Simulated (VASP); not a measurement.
# Mo3Ir4 (Pm-3m) in VASP: reference runs

Aim: a first look at Mo3Ir4 with PBE, on the cell as given.

Program: VASP 6.6.1. These are calculated values, not measurements. Logs are shortened: lines on timing, memory, paths and dates and some standing lists are left out, and cuts for length are marked.

### Step 1. The structure

Symmetry: Pm-3m, No. 221, cubic system. The conventional cell has a = 4.477 Å, b = 4.477 Å, c = 4.477 Å, α = 90.00°, β = 90.00°, γ = 90.00°. Mo (site symmetry 4/mmm) is surrounded by 6 Ir at 2.24 Å. Ir (site symmetry m-3m) has 6 Mo at 2.24 Å as nearest neighbours. Ir (site symmetry 4/mmm) has 4 Mo at 2.24 Å as nearest neighbours.

The cell was built by a generator and needn't be a form met in nature.

### Step 2. Single point, PBE

File INCAR:

```
PREC = Accurate ; ENCUT = 520
EDIFF = 1E-7 ; ISMEAR = -1
SIGMA = 0.05 ; LREAL = F
LASPH = T ; NELM = 60
ALGO = Normal ; ISIF = 2
LWAVE = F ; LCHARG = T
GGA = PE ; LELF = T
LVHAR = T ; NBANDS = 48
```

File KPOINTS:

```
regular mesh
0
Gamma
  6 6 6
```

File POSCAR:

```
Mo3Ir4
1.0
    4.4768037800      0.0000000000      0.0000000000
    0.0000000000      4.4768037800      0.0000000000
    0.0000000000      0.0000000000      4.4768037800
Mo Ir
3 4
Direct
    0.5000000000      0.5000000000      0.0000000000
    0.0000000000      0.5000000000      0.5000000000
    0.5000000000      0.0000000000      0.5000000000
    0.5000000000      0.5000000000      0.5000000000
    0.5000000000      0.0000000000      0.0000000000
    0.0000000000      0.5000000000      0.0000000000
    0.0000000000      0.0000000000      0.5000000000
```

Potentials or basis: VASP PAW PBE potentials, release 64 (Mo_sv, Ir).

On the command line:

```
$ cat potpaw_PBE.64/Mo_sv/POTCAR potpaw_PBE.64/Ir/POTCAR > POTCAR
$ mpirun -np 1 vasp_std > vasp.out
```

OUTCAR:

```text
PREC = Accurate
   ENCUT = 520
   EDIFF = 1E-7
   ISMEAR = -1
   LREAL = F
   LASPH = T
   NELM = 60
   ISIF = 2
   GGA = PE

 ion  position               nearest neighbor table
   1  0.500  0.500  0.000-   4 2.24   5 2.24   6 2.24   4 2.24   5 2.24   6 2.24   3 3.17   3 3.17
                             3 3.17   2 3.17   3 3.17   2 3.17   2 3.17   2 3.17
   2  0.000  0.500  0.500-   4 2.24   6 2.24   7 2.24   6 2.24   7 2.24   4 2.24   3 3.17   3 3.17
                             1 3.17   1 3.17   3 3.17   1 3.17   1 3.17   3 3.17
   3  0.500  0.000  0.500-   4 2.24   5 2.24   7 2.24   5 2.24   4 2.24   7 2.24   2 3.17   1 3.17
                             2 3.17   1 3.17   1 3.17   2 3.17   1 3.17   2 3.17
   4  0.500  0.500  0.500-   1 2.24   2 2.24   3 2.24   1 2.24   3 2.24   2 2.24   5 3.17   5 3.17
                             6 3.17   6 3.17   5 3.17   7 3.17   5 3.17   7 3.17   6 3.17   7 3.17
   5  0.500  0.000  0.000-   1 2.24   3 2.24   3 2.24   1 2.24   7 3.17   4 3.17   4 3.17   7 3.17
                             6 3.17   4 3.17   6 3.17   4 3.17   6 3.17   7 3.17   7 3.17   6 3.17
   6  0.000  0.500  0.000-   1 2.24   2 2.24   2 2.24   1 2.24   7 3.17   4 3.17   4 3.17   7 3.17
                             5 3.17   7 3.17   7 3.17   5 3.17   4 3.17   5 3.17   4 3.17   5 3.17
   7  0.000  0.000  0.500-   2 2.24   3 2.24   2 2.24   3 2.24   6 3.17   5 3.17   6 3.17   4 3.17
                             4 3.17   6 3.17   6 3.17   5 3.17   4 3.17   5 3.17   5 3.17   4 3.17

  LATTYP: Found a simple cubic cell.
 ALAT       =     4.4768037800

  Lattice vectors:

 A1 = (   4.4768037800,   0.0000000000,   0.0000000000)
 A2 = (   0.0000000000,   4.4768037800,   0.0000000000)
 A3 = (   0.0000000000,   0.0000000000,   4.4768037800)

Analysis of symmetry for initial positions (statically):
=====================================================================
 Subroutine PRICEL returns:
 Original cell was already a primitive cell.

 Routine SETGRP: Setting up the symmetry group for a
 simple cubic supercell.

 Subroutine GETGRP returns: Found 48 space group operations
 (whereof 48 operations were pure point group operations)
 out of a pool of 48 trial point group operations.

The static configuration has the point symmetry O_h .

Analysis of symmetry for dynamics (positions and initial velocities):
=====================================================================
 Subroutine PRICEL returns:
 Original cell was already a primitive cell.

 Routine SETGRP: Setting up the symmetry group for a
 simple cubic supercell.

 Subroutine GETGRP returns: Found 48 space group operations
 (whereof 48 operations were pure point group operations)
 out of a pool of 48 trial point group operations.

The dynamic configuration has the point symmetry O_h .

 Subroutine INISYM returns: Found 48 space group operations
 (whereof 48 operations are pure point group operations),
 and found     1 'primitive' translations

----------------------------------------------------------------------------------------

                                     Primitive cell

  volume of cell :      89.7231

  direct lattice vectors                    reciprocal lattice vectors
     4.476803780  0.000000000  0.000000000     0.223373650  0.000000000  0.000000000
     0.000000000  4.476803780  0.000000000     0.000000000  0.223373650  0.000000000
     0.000000000  0.000000000  4.476803780     0.000000000  0.000000000  0.223373650

  length of vectors
     4.476803780  4.476803780  4.476803780     0.223373650  0.223373650  0.223373650

  position of ions in fractional coordinates (direct lattice)
     0.500000000  0.500000000  0.000000000
     0.000000000  0.500000000  0.500000000
     0.500000000  0.000000000  0.500000000
     0.500000000  0.500000000  0.500000000
     0.500000000  0.000000000  0.000000000
     0.000000000  0.500000000  0.000000000
     0.000000000  0.000000000  0.500000000

  ion indices of the primitive-cell ions
   primitive index   ion index
                 1           1
                 2           2
                 3           3
                 4           4
                 5           5
                 6           6
                 7           7

----------------------------------------------------------------------------------------

 KPOINTS: regular mesh

Automatic generation of k-mesh.
 Grid dimensions read from file:
 generate k-points for:    6    6    6

 Generating k-lattice:

  Cartesian coordinates                     Fractional coordinates (reciprocal lattice)
     0.037228942  0.000000000  0.000000000     0.166666667  0.000000000  0.000000000
     0.000000000  0.037228942  0.000000000     0.000000000  0.166666667  0.000000000
     0.000000000  0.000000000  0.037228942     0.000000000  0.000000000  0.166666667

  Length of vectors
     0.037228942  0.037228942  0.037228942

  Shift w.r.t. Gamma in fractional coordinates (k-lattice)
     0.000000000  0.000000000  0.000000000

 Subroutine IBZKPT returns following result:
 ===========================================

 Found     20 irreducible k-points:

 Following reciprocal coordinates:
            Coordinates               Weight
  0.000000  0.000000  0.000000      1.000000
  0.166667  0.000000  0.000000      6.000000
  0.333333  0.000000  0.000000      6.000000
  0.500000  0.000000  0.000000      3.000000
  0.166667  0.166667  0.000000     12.000000
  0.333333  0.166667  0.000000     24.000000
[... 12 lines left out ...]
  0.500000  0.500000  0.333333      6.000000
  0.500000  0.500000  0.500000      1.000000
   k-points           NKPTS =     20   k-points in BZ     NKDIM =     20   number of bands    NBANDS=     48
   number of dos      NEDOS =    301   number of ions     NIONS =      7
   total plane-waves  NPLWV =  46656
   dimension x,y,z NGX =    36 NGY =   36 NGZ =   36
   dimension x,y,z NGXF=    72 NGYF=   72 NGZF=   72
   ions per type =               3   4
   NGX,Y,Z   is equivalent  to a cutoff of  13.37, 13.37, 13.37 a.u.
   NGXF,Y,Z  is equivalent  to a cutoff of  26.74, 26.74, 26.74 a.u.
 SYSTEM =  unknown system
   PREC   = accura    normal or accurate (medium, high low for compatibility)
   ISTART =      0    job   : 0-new  1-cont  2-samecut
   ICHARG =      2    charge: 1-file 2-atom 10-const
   ISPIN  =      1    spin polarized calculation?
   LNONCOLLINEAR =      F non collinear calculations
   LSORBIT =      F    spin-orbit coupling
   LASPH  =      T    aspherical Exc in radial PAW
   ENCUT  =  520.0 eV  38.22 Ry    6.18 a.u.   8.32  8.32  8.32*2*pi/ulx,y,z
   NELM   =     60;   NELMIN=  2; NELMDL= -5     # of ELM steps
   EDIFF  = 0.1E-06   stopping-criterion for ELM
   LREAL  =      F    real-space projection
   EDIFFG = 0.1E-05   stopping-criterion for IOM
   NSW    =      0    number of steps for IOM
   IBRION =     -1    ionic relax: 0-MD 1-quasi-New 2-CG
   NFREE  =      0    steps in history (QN), initial steepest desc. (CG)
   ISIF   =      2    stress and relaxation
   ISYM   =      2    0-nonsym 1-usesym 2-fastsym
   POTIM  = 0.5000    time-step for ionic-motion
   TEBEG  =    0.0;   TEEND  =   0.0 temperature during run
   PSTRESS=    0.0 pullay stress
   NELECT =      78.0000    total number of electrons
   NUPDOWN=      -1.0000    fix difference up-down
   EMIN   =  10.00;   EMAX   =-10.00  energy-range for DOS
   EFERMI =   0.00;   METHOD = LEGACY
   ISMEAR =    -1;   SIGMA  =   0.05  broadening in eV -4-tet -1-fermi 0-gaus
   EFERMI_NEDOS =   21; number of points for ismear=-14 and -15
   IALGO  =     38    algorithm
   IMIX   =      4    mixing-type and parameters
     AMIX     =   0.40;   BMIX     =  1.00
     AMIX_MAG =   1.60;   BMIX_MAG =  1.00
  volume/ion in A,a.u.               =      12.82        86.50
  Fermi-wavevector in a.u.,A,eV,Ry     =   1.562446  2.952595 33.215046  2.441237
  Thomas-Fermi vector in A             =   2.665363
   LORBIT       =      0    0 simple, 1 ext, 2 COOP (PROOUT), +10 PAW based schemes
   GGA     = PE    functional components
   LHFCALC =     F    Hartree Fock is set to
   AEXX    =    0.0000 exact exchange contribution
   IVDW    =     0    specifies the selected vdW correction
   LEPSILON=     F    determine dielectric tensor
   LRPA    =     F    only Hartree local field effects (RPA)
 non-spin polarized calculation
  energy-cutoff  :      520.00
  volume of cell :       89.72
 maximum number of plane-waves:      2469
 NGX is ok and might be reduce to    36
   NGX = 17   NGY = 17   NGZ = 17

 number of electron      78.0000004 magnetization

 Free energy of the ion-electron system (eV)
  ---------------------------------------------------
  ext. energy  EPLUGINS =         0.00000000
  ---------------------------------------------------
  free energy    TOTEN  =       -44.17921347 eV

  energy without entropy =      -44.12418281  energy(sigma->0) =      -44.15169814

 E-fermi :  13.9412     XC(G=0): -14.2766

 val. band max:       13.9097709615   @ k =   0.5000   0.1667   0.1667
 cond. band min:      13.9437386208   @ k =   0.3333   0.0000   0.0000
 fundamental gap:      0.0339676592
 Fermi energy:        13.9412138782

 k-point     1 :       0.0000    0.0000    0.0000
  band No.  band energies     occupation
      1     -47.6949      2.00000
      2     -47.6505      2.00000
      3     -47.6505      2.00000
      4     -22.0763      2.00000
      5     -22.0763      2.00000
      6     -22.0763      2.00000
[... 40 lines left out ...]
     47      18.7489      0.00000
     48      18.7489      0.00000

 k-point     2 :       0.1667    0.0000    0.0000
  band No.  band energies     occupation
      1     -47.6840      2.00000
      2     -47.6447      2.00000
      3     -47.6423      2.00000
      4     -22.1328      2.00000
      5     -22.0700      2.00000
      6     -22.0700      2.00000
[... 910 lines left out ...]
 k-point    20 :       0.5000    0.5000    0.5000
  band No.  band energies     occupation
      1     -47.5652      2.00000
      2     -47.5652      2.00000
      3     -47.5652      2.00000
      4     -22.5073      2.00000
      5     -22.3549      2.00000
      6     -22.3549      2.00000
[... 40 lines left out ...]
     47      13.8616      1.66193
     48      14.5939      0.00000

------------------------ aborting loop because EDIFF is reached ----------------------------------------

  FORCE on cell =-STRESS in cart. coord.  units (eV):
  Direction    XX          YY          ZZ          XY          YZ          ZX
  --------------------------------------------------------------------------------------
  -------------------------------------------------------------------------------------
  Total       99.3321774     99.3321774     99.3321774     -0.0000000     -0.0000000     -0.0000000
  in kB     1773.7661362   1773.7661362   1773.7661362     -0.0000000     -0.0000000     -0.0000000
  external PRESSURE =    1773.7661362 kB  Pullay stress =       0.0000000 kB

 VOLUME and BASIS-vectors are now :
 -----------------------------------------------------------------------------
  energy-cutoff  :      520.00
  volume of cell :       89.72
      direct lattice vectors                 reciprocal lattice vectors
     4.476803780  0.000000000  0.000000000     0.223373650  0.000000000  0.000000000
     0.000000000  4.476803780  0.000000000     0.000000000  0.223373650  0.000000000
     0.000000000  0.000000000  4.476803780     0.000000000  0.000000000  0.223373650

 POSITION                                       TOTAL-FORCE (eV/Angst)
 -----------------------------------------------------------------------------------
      2.23840      2.23840      0.00000         0.000000      0.000000      0.000000
      0.00000      2.23840      2.23840         0.000000      0.000000      0.000000
      2.23840      0.00000      2.23840         0.000000      0.000000      0.000000
      2.23840      2.23840      2.23840         0.000000      0.000000      0.000000
      2.23840      0.00000      0.00000         0.000000      0.000000      0.000000
      0.00000      2.23840      0.00000         0.000000      0.000000      0.000000
      0.00000      0.00000      2.23840         0.000000      0.000000      0.000000
 -----------------------------------------------------------------------------------
    total drift:                                0.000000      0.000000      0.000000

  FREE ENERGIE OF THE ION-ELECTRON SYSTEM (eV)
  ---------------------------------------------------
  free  energy   TOTEN  =       -44.1792134717 eV

  energy  without entropy=      -44.1241828089  energy(sigma->0) =      -44.15169814
```

Run time: 2.7 min. Hardware: 1 thread of Intel Xeon Platinum 8375C at 2.90GHz (Ice Lake), shared host; peak memory 0.23 GiB.

Results:

```
Free energy            : -44.1792 eV
Pressure               : 177.4 GPa
Band gap on the k mesh : none (metal or under the smearing width)
```

Caveat: the pressure on the cell as given is tens of GPa. Spin-orbit coupling is left out, which matters for the levels of Ir.
